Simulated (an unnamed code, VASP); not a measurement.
**SrO in two plane-wave programs**

Wanted: the spread between two codes on one cell, functional and k mesh. The cell is generated by rule, not measured, and may not be a known phase. The structure shown is the end of the unnamed-code relaxation below.

Main program and level: unnamed code; plane waves, with VASP 6.6.1 beside it; PBE.

### 1. The starting structure

It takes space group I4/mmm (No. 139, tetragonal). The conventional cell has a = 3.642 Å, b = 3.642 Å, c = 5.222 Å, α = 90.00°, β = 90.00°, γ = 90.00°. O has 6 Sr at 2.58 to 2.61 Å nearest. Nearest to Sr lie 6 O at 2.58 to 2.61 Å. Farther neighbours and most contacts between anions are not listed.

Structure file:

```cif
data_structure
_symmetry_space_group_name_H-M 'P 1'
_symmetry_Int_Tables_number 1
_cell_length_a 3.6420
_cell_length_b 3.6420
_cell_length_c 5.2223
_cell_angle_alpha 90.000
_cell_angle_beta 90.000
_cell_angle_gamma 90.000
_cell_volume 69.27
loop_
_atom_site_label
_atom_site_type_symbol
_atom_site_fract_x
_atom_site_fract_y
_atom_site_fract_z
_atom_site_occupancy
O1 O 0.00000 0.00000 0.00000 1
O2 O 0.50000 0.50000 0.50000 1
Sr3 Sr 0.50000 0.50000 0.00000 1
Sr4 Sr 0.00000 0.00000 0.50000 1
```

### 2. The unnamed code: relaxation, PBE

The unnamed code runs on its default PAW (the set named soft_2) files.

This run makes the geometry at which the two programs are then compared.

input.yaml

```yaml
crystal:
  lattice:
    - [3.642, 0.0, 0.0]
    - [0.0, 3.642, 0.0]
    - [0.0, 0.0, 5.2346039441]
  atoms:
    - { symbol: O, position: [0.0, 0.0, 0.0] }
    - { symbol: Sr, position: [0.5, 0.5, 0.0] }
    - { symbol: O, position: [0.5, 0.5, 0.5] }
    - { symbol: Sr, position: [0.0, 0.0, 0.5] }
kpoints:
  mp_grid: { grid: [6, 6, 6] }
scf:
  occupations: { method: fixed }
  max_iter: 120
hamiltonian:
  xc: pbe
output: {}
relax:
  f_tol: 0.01
  max_steps: 40
  cell: { fix: [a, b, angles] }
```

Run with:

```
$ dft run input.yaml --threads 4 --pin off --max-ram 8192MiB --backend cpu --events-out ev --progress --plain --runs-dir out
```

Numbers of over 12 decimals in the logs are rounded to 6 here.

The log of the run:

```text
Engine: dft, aarch64-unknown-linux-gnu
Pseudopotentials: kind: paw
Pseudopotential: O, paw, valence charge 6, recommended cutoff 420 eV (normal), O.paw
Pseudopotential: Sr, paw, valence charge 10, recommended cutoff 420 eV (normal), Sr.paw
Functional definition: PBE
  parameter kappa = 0.804
  parameter beta = 0.066725
  exchange = pbe_x(kappa = kappa, mu = beta*pi^2/3)
  correlation = pbe_c(beta = beta)
Crystal: 4 atoms, lattice volume = 69.433 Å³
Basis set: ecut = 420 eV, 1353 PW (Γ), exchange–correlation on 50×50×72 points (8 copies of the dense FFT grid, shifted against one another)
Bands: 20, of which v1, the nominal top of the filled ones, is band 16 counted from 1 (15 counted from 0)
Symmetry: 32 space group operations
Space group: I4/mmm (ITA 139), of the structure as read, at distance tolerance 4.1e-5 Å
k-points: 40 of 216
Non-local potential: O, projectors of the file, l = 0: 2, l = 1: 2, l = 2: 1
Non-local potential: Sr, projectors of the file, l = 0: 3, l = 1: 2, l = 2: 2
PAW form: soft (Blöchl's): semilocal exchange-correlation on the pseudo side does not see the compensation charge
PAW one-centre angular grid: O, 110 points (default); XC on 64 Gauss nodes
PAW one-centre angular grid: Sr, 110 points (default); XC on 64 Gauss nodes
Initial density: superposition of atomic densities (neutral atoms: chi_scale 0, normalization atom), corrected by the library's trained network
Initial wavefunctions: pseudopotential atomic-orbital guess
Functional: x = pbe(κ = 0.804, μ = 0.219515), c = pbe(β = 0.066725)
SCF iter   1: F=—  HF=-8229.250954 eV  |F-HF|=—  |Δ(HF+E_count)|=         —  Δρ=4.17e-4  dr2=2.18e-5  ethr=1.77e-3  ⟨swp⟩=5.3  Hψ=3930  notcnv=0  defer=56
preconditioner: auto → none  [insulator: Δε(μ)=3.278 eV  Ē_g=14.730 eV  n_scr=14 (ndim 8)  ℏωp=23.6 eV  f_vac=0.000  ε∞_Penn≈3.6]
SCF iter   2: F=—  HF=-8229.251223 eV  |F-HF|=—  |Δ(HF+E_count)|=   2.69e-4  Δρ=6.08e-4  dr2=2.69e-4  ethr=6.83e-8  ⟨swp⟩=4.3  Hψ=2886  notcnv=0  defer=78
SCF iter   3: F=—  HF=-8229.251211 eV  |F-HF|=—  |Δ(HF+E_count)|=   1.20e-5  Δρ=2.38e-4  dr2=2.56e-5  ethr=6.83e-8  ⟨swp⟩=2.6  Hψ=1415  notcnv=0  defer=78
SCF iter   4: F=—  HF=-8229.251290 eV  |F-HF|=—  |Δ(HF+E_count)|=   7.89e-5  Δρ=4.67e-5  dr2=9.95e-7  ethr=6.83e-8  ⟨swp⟩=2.7  Hψ=1340  notcnv=0  defer=79
SCF iter   5: F=—  HF=-8229.251293 eV  |F-HF|=—  |Δ(HF+E_count)|=   3.18e-6  Δρ=3.01e-5  dr2=6.34e-7  ethr=3.11e-9  ⟨swp⟩=2.9  Hψ=1516  notcnv=0  defer=80
SCF iter   6: F=—  HF=-8229.251293 eV  |F-HF|=—  |Δ(HF+E_count)|=   2.44e-8  Δρ=1.90e-5  dr2=2.66e-7  ethr=1.98e-9  ⟨swp⟩=1.0  Hψ=800  notcnv=0  defer=80
SCF iter   7: F=-8229.251293 eV  HF=-8229.251293 eV  |F-HF|=2.87e-8  |Δ(HF+E_count)|=   5.03e-8  Δρ=6.95e-6  dr2=3.43e-8  ethr=3.13e-10  ⟨swp⟩=3.7  Hψ=3262  notcnv=0
SCF 1 converged in 7 iterations: F = -8229.251293 eV  dr2 = 3.43e-8
  greatest PAW one-centre occupation: 0.987 electrons in one spin orbital (limit 2), on the Sr atom at site 3 (counted from 0), in its partial waves of l = 0
relax step   1: F+E_penalty+E_count = -8229.25129285 eV  Δ(F+E_penalty+E_count) = +0.000e0 eV  max|allowed force component| = 4.080e-30 eV/Å  Δτ_max = 0.0000 Å  P = +0.879 GPa  Ω = 69.433 Å³  fix = [a, b, alpha, beta, gamma]  reactions: a +1.509, b +1.509 GPa  (7 SCF iters, dr2 threshold 1.00e-7 eV, accepted)
[...]
relax step   2: F+E_penalty+E_count = -8229.25196993 eV  Δ(F+E_penalty+E_count) = -6.771e-4 eV  max|allowed force component| = 2.971e-30 eV/Å  Δτ_max = 0.0000 Å  P = +1.173 GPa  Ω = 69.200 Å³  energy of the carried Pulay correction = +5.146e-4 eV  fix = [a, b, alpha, beta, gamma]  reactions: a +1.680, b +1.680 GPa  (4 SCF iters, dr2 threshold 3.59e-7 eV, accepted)
[...]
relax step   3: F+E_penalty+E_count = -8229.25185063 eV  Δ(F+E_penalty+E_count) = +1.193e-4 eV  max|allowed force component| = 1.553e-30 eV/Å  Δτ_max = 0.0000 Å  P = +1.085 GPa  Ω = 69.269 Å³  energy of the carried Pulay correction = +3.617e-4 eV  fix = [a, b, alpha, beta, gamma]  reactions: a +1.629, b +1.629 GPa  (4 SCF iters, dr2 threshold 6.40e-8 eV, accepted)
[...]
relax step   4: F+E_penalty+E_count = -8229.25153472 eV  Δ(F+E_penalty+E_count) = +3.159e-4 eV  max|allowed force component| = 5.288e-30 eV/Å  Δτ_max = 0.0000 Å  P = +1.076 GPa  Ω = 69.269 Å³  fix = [a, b, alpha, beta, gamma]  reactions: a +1.623, b +1.623 GPa  stress off target by 1.83e-2 GPa on what of the cell is left free  SCF on the basis re-selected at this cell (its energy is not comparable with the rows above)  (5 SCF iters)
basis re-selected at this cell: Δ(F+E_penalty+E_count) = +3.159e-4 eV, ΔP = -0.009 GPa vs the last step (what re-selecting the basis moved, of the pressure what is left beyond the Pulay correction that the steps carried, after the strain that the cell walked since its last selection, with what the two solves' SCF thresholds leave and, on support functions, any second-order correction that the steps lacked; it is no m [...]
SCF converged after 5 iterations
Free energy (F): -8229.251535 eV
Harris-Foulkes:  -8229.251535 eV  (|F-HF|=7.28e-12)
Internal energy: -8229.251535 eV  (E = F + TS)
E sigma→0 (E₀):  -8229.251535 eV
Fermi energy:    7.748260 eV
--- Per-component energies (eV) ---
  E_band       = -123.183131
  E_kinetic    = 845.170242
  E_local      = -1746.106647  (includes V_loc(G=0)·N_el)
  E_nonlocal   = 500.218492
  E_hartree    = 473.633381
  E_xc         = -498.523075
  E_vxc        = -518.024923  (∫ρ·V_xc dr)
  E_paw        = -5704.613636  (= ΣΔE_a)
  E_vpaw       = -151.711876  (= ΣTr[D̂ρ^β])
  E_aug_tail   = 0.004779  (compensation charges beyond the density's cutoff)
  E_ewald      = -2099.035071
  E_smearing   = -0.000000  (= −TS)
  E_closure    = -0.000000  (closes the sum)
  Σ components = -8229.251535   (vs F -8229.251535, Δ=0.00e0)
--- Forces (eV/Å), atoms counted from 1 ---
  atom   1  O      0.00000000    -0.00000000     0.00000000
  atom   2  Sr     0.00000000     0.00000000     0.00000000
  atom   3  O      0.00000000     0.00000000     0.00000000
  atom   4  Sr    -0.00000000    -0.00000000     0.00000000
  max |Σ_I F_I| component: 4.63e-30 eV/Å
--- Stress (GPa, compression-positive) ---
        1.622921       0.000000       0.000000
        0.000000       1.622921       0.000000
        0.000000       0.000000      -0.018327
  P = ⅓ Tr σ = 1.0758 GPa (10.758 kbar)
--- Relaxed structure (3 steps of the walk, 3 accepted, 1 SCFs on fresh bases) ---
  F+E_penalty+E_count = -8229.25153472 eV   max|allowed force component| = 5.288e-30 eV/Å   (the final SCF, on the basis selected at the relaxed cell)
  cell:  # Å, volume = 69.2688 Å³
    - [3.642, 0, 0.0]
    - [0, 3.642, 0.0]
    - [0.0, 0.0, 5.222255]
  atoms:
    - { symbol: O, position: [0, 0, 0.0] }
    - { symbol: Sr, position: [0.5, 0.5, 0.0] }
    - { symbol: O, position: [0.5, 0.5, 0.500000] }
    - { symbol: Sr, position: [0, 0, 0.500000] }
```

It took 3.2 s on 4 threads of Arm Neoverse V1, shared host; peak memory 0.36 GiB.

Reading the cycles: dr2 is the Hartree energy of the density residual (eV), the measure of convergence; HF is the Harris–Foulkes estimate of the energy, which meets the free energy F at convergence.

### 3. VASP: single point, PBE

The same cell, functional and mesh now go to VASP, with its own data sets.

Lines of VASP's logs that name or quote its potential files are left out.

INCAR

```
SYSTEM = SrO
PREC     = Accurate       ! precision mode
ENCUT    = 520            ! plane-wave cutoff, eV
EDIFF    = 1E-6           ! SCF threshold, eV
ISMEAR   = 0              ! smearing method
SIGMA    = 0.01           ! smearing width, eV
LREAL    = .FALSE.        ! projectors in reciprocal space
LASPH    = .TRUE.         ! aspherical terms in the spheres
NELM     = 100            ! most SCF steps
ALGO     = Normal         ! electronic algorithm
ISIF     = 2              ! what is computed and relaxed
LWAVE    = .FALSE.        ! write WAVECAR
LCHARG   = .FALSE.        ! write CHGCAR
GGA      = PE             ! functional
NBANDS   = 24             ! bands
```

POSCAR

```
SrO
1.0
    3.6420000000      0.0000000000      0.0000000000
    0.0000000000      3.6420000000      0.0000000000
    0.0000000000      0.0000000000      5.2222552419
O Sr
2 2
Direct
    0.0000000000      0.0000000000      0.0000000000
    0.5000000000      0.5000000000      0.5000000000
    0.5000000000      0.5000000000      0.0000000000
    0.0000000000      0.0000000000      0.5000000000
```

KPOINTS

```
Automatic mesh
0
G
  6 6 6
  0 0 0
```

Potentials, in the order of the species: O and Sr_sv (PBE family, release 64).

Run with:

```
$ mpirun -np 1 vasp_std > vasp.out
```

The log of the run:

```text
[banner, memory and clock lines left out]
POSCAR found type information on POSCAR O Sr
 POSCAR found :  2 types and       4 ions
 LDA part: xc-table for (Slater+PW92), standard interpolation
 POSCAR, INCAR and KPOINTS ok, starting setup
 FFT: planning ... GRIDC
 FFT: planning ... GRID_SOFT
 FFT: planning ... GRID
 WAVECAR not read
 entering main loop
N       E                     dE             d eps       ncg     rms          rms(c)
DAV:   1     0.175256330476E+03    0.17526E+03   -0.16112E+04  1920   0.127E+03
DAV:   2    -0.181318451612E+02   -0.19339E+03   -0.18061E+03  2728   0.284E+02
DAV:   3    -0.282339440666E+02   -0.10102E+02   -0.10024E+02  2864   0.579E+01
DAV:   4    -0.285011813195E+02   -0.26724E+00   -0.26714E+00  2632   0.741E+00
DAV:   5    -0.285030239088E+02   -0.18426E-02   -0.18426E-02  2600   0.738E-01    0.225E+01
DAV:   6    -0.242717057670E+02    0.42313E+01   -0.20889E+01  2288   0.242E+01    0.277E+01
DAV:   7    -0.241398435494E+02    0.13186E+00   -0.15709E+00  2464   0.678E+00    0.181E+01
DAV:   8    -0.241109231851E+02    0.28920E-01   -0.55664E-01  1976   0.502E+00    0.157E+00
DAV:   9    -0.240974190100E+02    0.13504E-01   -0.70191E-02  2816   0.167E+00    0.452E-01
DAV:  10    -0.240995144753E+02   -0.20955E-02   -0.63571E-03  2288   0.440E-01    0.180E-01
DAV:  11    -0.240998517920E+02   -0.33732E-03   -0.13873E-03  2448   0.201E-01    0.359E-02
DAV:  12    -0.240999143441E+02   -0.62552E-04   -0.12854E-04  2360   0.633E-02    0.392E-02
DAV:  13    -0.240999138122E+02    0.53188E-06   -0.72837E-06  2408   0.198E-02
   1 F= -.24099914E+02 E0= -.24099914E+02  d E =-.875371E-15
```

From OUTCAR (step 3):

```text
 ion  position               nearest neighbor table
   1  0.000  0.000  0.000-   3 2.58   3 2.58   3 2.58   3 2.58   4 2.61   4 2.61
   2  0.500  0.500  0.500-   4 2.58   4 2.58   4 2.58   4 2.58   3 2.61   3 2.61
   3  0.500  0.500  0.000-   1 2.58   1 2.58   1 2.58   1 2.58   2 2.61   2 2.61   4 3.67   4 3.67
                             4 3.67   4 3.67   4 3.67   4 3.67   4 3.67   4 3.67
   4  0.000  0.000  0.500-   2 2.58   2 2.58   2 2.58   2 2.58   1 2.61   1 2.61   3 3.67   3 3.67
                             3 3.67   3 3.67   3 3.67   3 3.67   3 3.67   3 3.67

   2 primitive cells build up your supercell.

   2 primitive cells build up your supercell.

----------------------------------------------------------------------------------------

  volume of cell :      34.6344

  direct lattice vectors                    reciprocal lattice vectors
     1.821000000 -1.821000000 -2.611127621     0.274574410  0.000000000 -0.191488151
    -1.821000000  1.821000000 -2.611127621     0.000000000  0.274574410 -0.191488151
     1.821000000  1.821000000  2.611127621     0.274574410  0.274574410  0.000000000

 Following reciprocal coordinates:
            Coordinates               Weight
  0.000000  0.000000  0.000000      1.000000
  0.166667  0.000000  0.000000      4.000000
  0.333333  0.000000  0.000000      4.000000
  0.500000  0.000000  0.000000      2.000000
  0.166667  0.166667  0.000000      4.000000
  0.333333  0.166667  0.000000      8.000000
[...]
10     -11.7946      2.00000
     11       0.1330      2.00000
     12       0.2614      2.00000
     13       0.8812      2.00000
     14       0.9551      2.00000
     15       1.0054      2.00000
     16       1.1585      2.00000
     17       6.5411      0.00000
     18       7.7465      0.00000
     19       7.8817      0.00000
     20       7.9737      0.00000
     21       9.8798      0.00000
     22      10.0293      0.00000
     23      10.3755      0.00000
     24      11.2301      0.00000

 k-point    17 :       0.5000    0.1667    0.1667
  band No.  band energies     occupation
      1     -30.7435      2.00000
      2     -30.7435      2.00000
      3     -14.6040      2.00000
      4     -14.6040      2.00000
      5     -12.8625      2.00000
      6     -12.8625      2.00000
      7     -12.7384      2.00000
      8     -12.7384      2.00000
      9     -11.7697      2.00000
     10     -11.7697      2.00000
     11       0.1517      2.00000
     12       0.1517      2.00000
     13       0.7241      2.00000
     14       0.7241      2.00000
     15       0.9778      2.00000
     16       0.9778      2.00000
     17       6.8565      0.00000
     18       6.8565      0.00000
     19       8.7954      0.00000
     20       8.7954      0.00000
     21      10.4303      0.00000
     22      10.4303      0.00000
     23      10.8542      0.00000
     24      10.8542      0.00000

 k-point    18 :       0.3333    0.3333    0.1667
  band No.  band energies     occupation
      1     -30.7513      2.00000
      2     -30.7162      2.00000
      3     -14.3007      2.00000
      4     -14.2213      2.00000
      5     -13.2676      2.00000
      6     -12.8864      2.00000
      7     -12.8427      2.00000
      8     -12.7941      2.00000
      9     -12.1534      2.00000
     10     -12.0473      2.00000
     11       0.4231      2.00000
     12       0.5822      2.00000
     13       1.0211      2.00000
     14       1.1068      2.00000
     15       1.1391      2.00000
     16       1.3749      2.00000
     17       5.6826      0.00000
     18       6.4725      0.00000
     19       8.4773      0.00000
     20       9.0730      0.00000
     21      10.1037      0.00000
     22      10.7087      0.00000
     23      11.1152      0.00000
     24      11.4327      0.00000

 k-point    19 :       0.5000    0.3333    0.1667
  band No.  band energies     occupation
      1     -30.7232      2.00000
      2     -30.7232      2.00000
      3     -14.1722      2.00000
      4     -14.1722      2.00000
      5     -13.1111      2.00000
      6     -13.1111      2.00000
      7     -12.8249      2.00000
      8     -12.8249      2.00000
      9     -12.3088      2.00000
     10     -12.3088      2.00000
     11       0.8146      2.00000
     12       0.8146      2.00000
     13       1.0650      2.00000
     14       1.0650      2.00000
     15       1.2140      2.00000
     16       1.2140      2.00000
     17       5.6642      0.00000
     18       5.6642      0.00000
     19       9.3394      0.00000
     20       9.3394      0.00000
     21      10.5237      0.00000
     22      10.5237      0.00000
     23      11.5962      0.00000
     24      11.5962      0.00000

 [... further k-points ...]

------------------------ aborting loop because EDIFF is reached ----------------------------------------

  FORCE on cell =-STRESS in cart. coord.  units (eV):
  Direction    XX          YY          ZZ          XY          YZ          ZX
  --------------------------------------------------------------------------------------
  augment    20.36235    20.36235    20.24022     0.00000     0.00000     0.00000
  -------------------------------------------------------------------------------------
  Total        0.9333524      0.9333524      0.1839735      0.0000000      0.0000000      0.0000000
  in kB       21.5882914     21.5882914      4.2552765      0.0000000      0.0000000      0.0000000
  external PRESSURE =      15.8106198 kB  Pullay stress =       0.0000000 kB

 VOLUME and BASIS-vectors are now :
 -----------------------------------------------------------------------------
  energy-cutoff  :      520.00
  volume of cell :       69.27
      direct lattice vectors                 reciprocal lattice vectors
     3.642000000  0.000000000  0.000000000     0.274574410  0.000000000  0.000000000
     0.000000000  3.642000000  0.000000000     0.000000000  0.274574410  0.000000000
     0.000000000  0.000000000  5.222255242     0.000000000  0.000000000  0.191488151

 POSITION                                       TOTAL-FORCE (eV/Angst)
 -----------------------------------------------------------------------------------
      0.00000      0.00000      0.00000        -0.000000     -0.000000     -0.000000
      1.82100      1.82100      2.61113         0.000000     -0.000000      0.000000
      1.82100      1.82100      0.00000         0.000000      0.000000     -0.000000
      0.00000      0.00000      2.61113        -0.000000     -0.000000     -0.000000
 -----------------------------------------------------------------------------------
    total drift:                                0.000000      0.000000      0.000000

  FREE ENERGIE OF THE ION-ELECTRON SYSTEM (eV)
  ---------------------------------------------------
  free  energy   TOTEN  =       -24.0999138122 eV

  energy  without entropy=      -24.0999138122  energy(sigma->0) =      -24.09991381

[... 5 further parts left out ...]
```

The gap is read on the k-mesh alone, so it is an upper bound where the band edges lie off the mesh.

### 4. Side by side

Known differences besides the potentials themselves: fixed occupations in the unnamed code, narrow Gaussian smearing in VASP; the cutoff is 420 eV in the unnamed code and 520 eV in VASP; the unnamed code's pressure holds a Pulay correction, VASP's none. Total energies have different zeros and are not compared.

Both answers:

```csv
quantity,unnamed code,VASP,difference
pressure (GPa),1.08,1.58,-0.51
gap on the k mesh (eV),3.291,3.243,+0.048
```

A gap on the mesh is an upper bound, since the band edges may lie between its points.

### 5. Results

```json
{"difference in gap on the k mesh (single point, PBE)": "0.048 eV", "difference in pressure (single point, PBE)": "-0.51 GPa"}
```

What this shows: The difference in gap on the k mesh is 0.048 eV (single point, PBE), within the 0.08 eV picked in this series as the mark of a large difference. 1 further pair of this series is not shown here. Such differences can come from data sets, numerical settings and the points named under the comparisons, not from the functional's error against experiment.

[Lines on the potential files, build, host, timing and source positions are cut from VASP's logs without a mark.]

[Logs are printed without paths, hosts, clocks, repeated set-up lines and the standing remarks that a program may print on its own settings, such as how far it seeks lower states.]

[Hosts, paths, dates, database ids (printed as entryN), source tags and the programs' standing remarks are cut or masked in the printed files.]

[VASP runs that did not converge can be left out without a line of their own.]
